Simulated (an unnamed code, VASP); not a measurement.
## Cross-check of PtSe2 between VASP and the unnamed code

Aim: how closely do two programs agree when they are given the same cell, functional and k mesh? The cell is generated by rule, not measured, and may not be a known phase. The cell is taken from a series of runs on this material, whose earlier steps may have relaxed, scaled, displaced or heated it; both programs get it as it stands.

Method: plane waves, with VASP 6.6.1 beside it; LDA, in the unnamed code.

The structure was built from a prototype and need not be the compound's stable phase.

## Step 1: The starting structure

It takes space group Pnnm (No. 58, orthorhombic). Conventional cell: a = 5.354 Å, b = 5.830 Å, c = 3.855 Å, α = 90.00°, β = 90.00°, γ = 90.00°. Nearest to Pt lie 6 Se at 2.51 to 2.52 Å. Se has 3 Pt at 2.51 to 2.52 Å nearest. Farther neighbours and most contacts between anions are not listed.

Coordinates:

```cif
data_structure
_symmetry_space_group_name_H-M 'Pnnm'
_symmetry_Int_Tables_number 58
_cell_length_a 5.3542
_cell_length_b 5.8303
_cell_length_c 3.8552
_cell_angle_alpha 90.000
_cell_angle_beta 90.000
_cell_angle_gamma 90.000
_cell_volume 120.34
loop_
_atom_site_label
_atom_site_type_symbol
_atom_site_symmetry_multiplicity
_atom_site_Wyckoff_symbol
_atom_site_fract_x
_atom_site_fract_y
_atom_site_fract_z
_atom_site_occupancy
Pt1 Pt 2 a 0.50000 0.50000 0.50000 1
Se1 Se 4 g 0.73215 0.87693 0.50000 1
```

## Step 2: VASP: zone-centre phonons, LDA

Second derivatives magnify differences that forces hide, and they need a tight electronic threshold.

Lines of VASP's logs that name or quote its potential files are left out.

INCAR reads:

```
SYSTEM = PtSe2
PREC = Accurate
ENCUT = 500
EDIFF = 1E-08
NELM = 120
ISMEAR = 1
SIGMA = 0.2
LREAL = .FALSE.
ALGO = Normal
GGA = PW92
NBANDS = 28
LASPH = .TRUE.
LORBIT = 11
LWAVE = .FALSE.
LCHARG = .FALSE.
ISIF = 2
IBRION = 8
GGA_COMPAT = .FALSE.
KPAR = 2
```

POSCAR reads:

```
PtSe2
1.0
    5.3541613358      0.0000000000      0.0000000000
    0.0000000000      5.8303194241      0.0000000000
    0.0000000000      0.0000000000      3.8551638804
Pt Se
2 4
Direct
    0.5000000000      0.5000000000      0.5000000000
    0.0000000000      1.0000000000      0.0000000000
    0.7321513534      0.8769307772      0.5000000000
    0.2678486466      0.1230692228      0.5000000000
    0.2321513534      0.6230692228      0.0000000000
    0.7678486466      0.3769307772      0.0000000000
```

KPOINTS reads:

```
Automatic mesh
0
Gamma
8 6 10
0 0 0
```

The projector-augmented-wave data sets are Pt and Se (LDA family, release 64).

Started as:

```
$ mpirun -np 2 vasp_std
```

Numbers of over 12 decimals in the logs are rounded to 6 here.

The log of the run:

```text
[banner, memory and clock lines left out]
running    2 mpi-ranks, on    1 nodes
 distrk:  each k-point on    1 cores,    2 groups
 distr:  one band on    1 cores,    1 groups

 POSCAR found type information on POSCAR PtSe
 POSCAR found :  2 types and       6 ions
|                                                                             |
|               ----> ADVICE to this user running VASP <----                  |
|                                                                             |
|     You enforced a specific xc type in the INCAR file but a different       |
|     [... a line on the potential file left out ...]
|     I HOPE YOU KNOW WHAT YOU ARE DOING!                                     |
|                                                                             |

 LDA part: xc-table for (Slater(with rela. corr.)+PW92), standard interpolation
 POSCAR, INCAR and KPOINTS ok, starting setup
 FFT: planning ... GRIDC
 FFT: planning ... GRID_SOFT
 FFT: planning ... GRID
 WAVECAR not read
 entering main loop
       N       E                     dE             d eps       ncg     rms          rms(c)
DAV:   1     0.244145255539E+03    0.24415E+03   -0.19690E+04  6752   0.135E+03
DAV:   2    -0.187099568790E+02   -0.26286E+03   -0.25557E+03  8264   0.258E+02
DAV:   3    -0.342627477343E+02   -0.15553E+02   -0.15032E+02  7924   0.610E+01
DAV:   4    -0.345608810478E+02   -0.29813E+00   -0.29648E+00  7804   0.880E+00
DAV:   5    -0.345658823290E+02   -0.50013E-02   -0.49980E-02  7828   0.106E+00    0.191E+01
DAV:   6    -0.337234769109E+02    0.84241E+00   -0.13415E+01  7068   0.237E+01    0.139E+01
DAV:   7    -0.331633775037E+02    0.56010E+00   -0.25150E+00  6908   0.127E+01    0.652E+00
DAV:   8    -0.331277799039E+02    0.35598E-01   -0.25292E-01  7156   0.234E+00    0.139E+00
DAV:   9    -0.331105186890E+02    0.17261E-01   -0.45198E-02  7216   0.158E+00    0.366E-01
DAV:  10    -0.331103379394E+02    0.18075E-03   -0.71367E-03  7228   0.401E-01    0.578E-02
DAV:  11    -0.331103459324E+02   -0.79930E-05   -0.23095E-04  7808   0.102E-01    0.340E-02
DAV:  12    -0.331103411681E+02    0.47643E-05   -0.48030E-05  7196   0.542E-02    0.908E-03
DAV:  13    -0.331103410939E+02    0.74202E-07   -0.26194E-06  7388   0.982E-03    0.185E-03
DAV:  14    -0.331103410868E+02    0.71127E-08   -0.12467E-07  7988   0.195E-03    0.804E-04
DAV:  15    -0.331103410882E+02   -0.14411E-08   -0.81092E-09  3976   0.554E-04
   1 F= -.33110341E+02 E0= -.33110071E+02  d E =-.811232E-03
 Linear response reoptimize wavefunctions to high precision
DAV:   1    -0.331103410881E+02    0.99135E-10   -0.15953E-09  3944   0.279E-04
DAV:   2    -0.331103410881E+02   -0.30013E-10   -0.20183E-10  3592   0.745E-05
 Linear response DOF=           6
 Linear response progress:
  Degree of freedom:   1/  6
       N       E                     dE             d eps       ncg     rms          rms(c)
RMM:   1    -0.273193165285E+00   -0.27319E+00   -0.28652E-01 14946   0.279E+00
RMM:   2    -0.263952588404E+00    0.92406E-02   -0.85019E-03 13111   0.462E-01    0.163E-01
RMM:   3    -0.263842222760E+00    0.11037E-03   -0.51614E-04 13842   0.104E-01    0.978E-02
RMM:   4    -0.264091211399E+00   -0.24899E-03   -0.29429E-04 13938   0.753E-02    0.316E-02
RMM:   5    -0.264225590216E+00   -0.13438E-03   -0.12426E-05 14192   0.178E-02    0.125E-02
RMM:   6    -0.264259610011E+00   -0.34020E-04   -0.84359E-06 13738   0.119E-02    0.457E-03
RMM:   7    -0.264261134816E+00   -0.15248E-05    0.40097E-08 13990   0.363E-03    0.153E-03
RMM:   8    -0.264255129860E+00    0.60050E-05   -0.19280E-07 14180   0.163E-03    0.813E-04
RMM:   9    -0.264248715366E+00    0.64145E-05   -0.15977E-10 14309   0.469E-04    0.305E-04
RMM:  10    -0.264245852649E+00    0.28627E-05   -0.44800E-08 14242   0.346E-04    0.510E-05
RMM:  11    -0.264245824350E+00    0.28299E-07   -0.27795E-08 14665   0.741E-05    0.269E-05
RMM:  12    -0.264245847747E+00   -0.23397E-07   -0.38386E-08 14544   0.448E-05    0.821E-06
RMM:  13    -0.264245801316E+00    0.46431E-07   -0.15132E-08 15008   0.197E-05    0.188E-06
RMM:  14    -0.264245805962E+00   -0.46456E-08   -0.51112E-09 12970   0.109E-05    0.785E-07
 first order change of Fermi-energy   0.27575E-04
 force on displaced ion       1 direction 1 :  -9.780   1.002   0.000
 Linear response progress:
  Degree of freedom:   2/  6
       N       E                     dE             d eps       ncg     rms          rms(c)
RMM:   1    -0.273128242592E+00   -0.27313E+00   -0.28370E-01 14950   0.279E+00
RMM:   2    -0.264119997864E+00    0.90082E-02   -0.89486E-03 13118   0.463E-01    0.169E-01
RMM:   3    -0.264043313688E+00    0.76684E-04   -0.53475E-04 13870   0.102E-01    0.102E-01
RMM:   4    -0.264243995126E+00   -0.20068E-03   -0.18324E-04 14004   0.605E-02    0.410E-02
RMM:   5    -0.264433939271E+00   -0.18994E-03   -0.24006E-05 14144   0.228E-02    0.107E-02
RMM:   6    -0.264453920844E+00   -0.19982E-04   -0.50112E-06 13874   0.101E-02    0.428E-03
RMM:   7    -0.264453535809E+00    0.38504E-06   -0.71821E-07 14040   0.360E-03    0.159E-03
RMM:   8    -0.264448177008E+00    0.53588E-05    0.22937E-09 14219   0.114E-03    0.736E-04
RMM:   9    -0.264441993939E+00    0.61831E-05   -0.59694E-08 14316   0.493E-04    0.278E-04
RMM:  10    -0.264439825853E+00    0.21681E-05   -0.13703E-09 14333   0.218E-04    0.824E-05
[...]
RMM:  12    -0.264439102430E+00   -0.47347E-07   -0.21515E-07 14334   0.618E-05    0.924E-06
RMM:  13    -0.264439090921E+00    0.11509E-07   -0.51542E-08 15009   0.246E-05    0.362E-06
RMM:  14    -0.264439093982E+00   -0.30609E-08   -0.13739E-08 13858   0.125E-05    0.126E-06
 first order change of Fermi-energy   0.59545E-05
 force on displaced ion       1 direction 2 :   1.007  -8.923   0.000
 Linear response progress:
  Degree of freedom:   3/  6
       N       E                     dE             d eps       ncg     rms          rms(c)
RMM:   1    -0.263135811034E+00   -0.26314E+00   -0.28641E-01 14842   0.276E+00
RMM:   2    -0.253420079685E+00    0.97157E-02   -0.87799E-03 13121   0.442E-01    0.158E-01
RMM:   3    -0.253396757553E+00    0.23322E-04   -0.29258E-04 13535   0.835E-02    0.981E-02
RMM:   4    -0.253789467191E+00   -0.39271E-03   -0.35484E-04 13781   0.844E-02    0.157E-02
RMM:   5    -0.253792492257E+00   -0.30251E-05   -0.21497E-05 13583   0.228E-02    0.896E-03
RMM:   6    -0.253814237944E+00   -0.21746E-04   -0.26369E-06 14090   0.711E-03    0.400E-03
RMM:   7    -0.253819818218E+00   -0.55803E-05   -0.25022E-07 13888   0.300E-03    0.987E-04
RMM:   8    -0.253808796750E+00    0.11021E-04   -0.51646E-08 14291   0.965E-04    0.485E-04
RMM:   9    -0.253806185245E+00    0.26115E-05   -0.28700E-08 14030   0.445E-04    0.176E-04
RMM:  10    -0.253804460930E+00    0.17243E-05   -0.32130E-08 14265   0.340E-04    0.777E-05
RMM:  11    -0.253804405432E+00    0.55498E-07   -0.12058E-07 13875   0.140E-04    0.136E-05
RMM:  12    -0.253804451567E+00   -0.46134E-07   -0.17847E-07 15702   0.421E-05    0.613E-06
RMM:  13    -0.253804420246E+00    0.31320E-07   -0.15199E-08 14280   0.174E-05    0.118E-06
RMM:  14    -0.253804415890E+00    0.43565E-08   -0.18626E-08 12500   0.873E-06    0.437E-07
 first order change of Fermi-energy  -0.40244E-04
 force on displaced ion       1 direction 3 :   0.000   0.000 -13.568
 Linear response progress:
  Degree of freedom:   4/  6
       N       E                     dE             d eps       ncg     rms          rms(c)
RMM:   1    -0.904596303547E-01   -0.90460E-01    0.58718E-02 20800   0.129E+00
RMM:   2    -0.880602284428E-01    0.23994E-02   -0.31177E-03 13518   0.239E-01    0.164E-01
RMM:   3    -0.878992399305E-01    0.16099E-03   -0.12163E-03 13907   0.111E-01    0.112E-01
RMM:   4    -0.877692166050E-01    0.13002E-03   -0.60646E-05 13928   0.564E-02    0.598E-02
RMM:   5    -0.877571142432E-01    0.12102E-04   -0.46528E-05 13958   0.259E-02    0.310E-02
RMM:   6    -0.877545751934E-01    0.25390E-05   -0.14189E-05 14010   0.132E-02    0.531E-03
RMM:   7    -0.877536205181E-01    0.95468E-06    0.53183E-06 14165   0.441E-03    0.300E-03
RMM:   8    -0.877554098899E-01   -0.17894E-05   -0.14048E-06 14209   0.228E-03    0.520E-04
RMM:   9    -0.877547520629E-01    0.65783E-06    0.22012E-07 14567   0.447E-04    0.160E-04
RMM:  10    -0.877545136982E-01    0.23836E-06   -0.49120E-07 14773   0.129E-04    0.543E-05
RMM:  11    -0.877544020956E-01    0.11160E-06   -0.13593E-07 14923   0.370E-05    0.203E-05
RMM:  12    -0.877543885139E-01    0.13582E-07   -0.11796E-07 14865   0.171E-05    0.499E-06
RMM:  13    -0.877543965192E-01   -0.80053E-08   -0.60276E-08 14562   0.804E-06    0.170E-06
 first order change of Fermi-energy  -0.37841E+00
 force on displaced ion       3 direction 1 :  -7.034  -2.706   0.000
 Linear response progress:
  Degree of freedom:   5/  6
       N       E                     dE             d eps       ncg     rms          rms(c)
RMM:   1    -0.922515611637E-01   -0.92252E-01    0.58423E-02 20578   0.128E+00
RMM:   2    -0.899147029599E-01    0.23369E-02   -0.32667E-03 13650   0.236E-01    0.137E-01
RMM:   3    -0.897452125761E-01    0.16949E-03   -0.15116E-04 13977   0.773E-02    0.115E-01
RMM:   4    -0.897062049664E-01    0.39008E-04   -0.12330E-04 13922   0.458E-02    0.603E-02
RMM:   5    -0.896492772483E-01    0.56928E-04   -0.23916E-06 13971   0.241E-02    0.166E-02
RMM:   6    -0.896487977095E-01    0.47954E-06    0.13311E-05 14098   0.927E-03    0.389E-03
RMM:   7    -0.896550939542E-01   -0.62962E-05   -0.37785E-06 14205   0.279E-03    0.181E-03
RMM:   8    -0.896582722748E-01   -0.31783E-05   -0.33095E-06 14193   0.161E-03    0.407E-04
RMM:   9    -0.896577642918E-01    0.50798E-06   -0.42309E-07 14526   0.368E-04    0.135E-04
RMM:  10    -0.896574327308E-01    0.33156E-06    0.44463E-07 14722   0.104E-04    0.424E-05
RMM:  11    -0.896573666064E-01    0.66124E-07    0.17791E-07 14691   0.376E-05    0.126E-05
RMM:  12    -0.896573630649E-01    0.35415E-08    0.32012E-07 14992   0.157E-05    0.399E-06
RMM:  13    -0.896573755611E-01   -0.12496E-07    0.40959E-07 13977   0.899E-06    0.134E-06
RMM:  14    -0.896573783679E-01   -0.28068E-08    0.43625E-07  9492   0.676E-06    0.476E-07
RMM:  15    -0.896573785197E-01   -0.15175E-09    0.43607E-07  6133   0.644E-06    0.112E-07
RMM:  16    -0.896573783303E-01    0.18934E-09    0.43613E-07  3051   0.625E-06    0.308E-08
 first order change of Fermi-energy   0.16387E+00
 force on displaced ion       3 direction 2 :  -2.725  -7.779   0.000
 Linear response progress:
  Degree of freedom:   6/  6
       N       E                     dE             d eps       ncg     rms          rms(c)
RMM:   1    -0.808453300907E-01   -0.80845E-01    0.61716E-02 31963   0.128E+00
RMM:   2    -0.790236312874E-01    0.18217E-02   -0.30686E-03 21053   0.221E-01    0.111E-01
RMM:   3    -0.788807067438E-01    0.14292E-03   -0.11371E-04 22033   0.389E-02    0.652E-02
RMM:   4    -0.787521100205E-01    0.12860E-03   -0.33827E-05 22152   0.253E-02    0.711E-03
RMM:   5    -0.787549328481E-01   -0.28228E-05   -0.11473E-06 22395   0.509E-03    0.180E-03
RMM:   6    -0.787579237347E-01   -0.29909E-05   -0.25721E-07 22439   0.179E-03    0.897E-04
RMM:   7    -0.787588643035E-01   -0.94057E-06   -0.10766E-07 22059   0.735E-04    0.366E-04
RMM:   8    -0.787589082278E-01   -0.43924E-07    0.45894E-09 22474   0.276E-04    0.146E-04
RMM:   9    -0.787588069543E-01    0.10127E-06   -0.72413E-08 22455   0.119E-04    0.494E-05
RMM:  10    -0.787587086658E-01    0.98289E-07   -0.64803E-08 23046   0.347E-05    0.196E-05
RMM:  11    -0.787586656176E-01    0.43048E-07   -0.53514E-08 22883   0.175E-05    0.534E-06
RMM:  12    -0.787586681613E-01   -0.25437E-08   -0.53581E-08 22333   0.841E-06    0.165E-06
 first order change of Fermi-energy   0.49751E-04
 force on displaced ion       3 direction 3 :   0.009  -0.016  -8.309
 Linear response finished
```

[end of part 1 of 2]

[Lines on the potential files, build, host, timing and source positions are cut from VASP's logs without a mark.]

[Logs are printed without paths, hosts, clocks, repeated set-up lines and the standing remarks that a program may print on its own settings, such as how far it seeks lower states.]

[Hosts, paths, dates, database ids (printed as entryN), source tags and the programs' standing remarks are cut or masked in the printed files.]

[VASP runs that did not converge can be left out without a line of their own.]
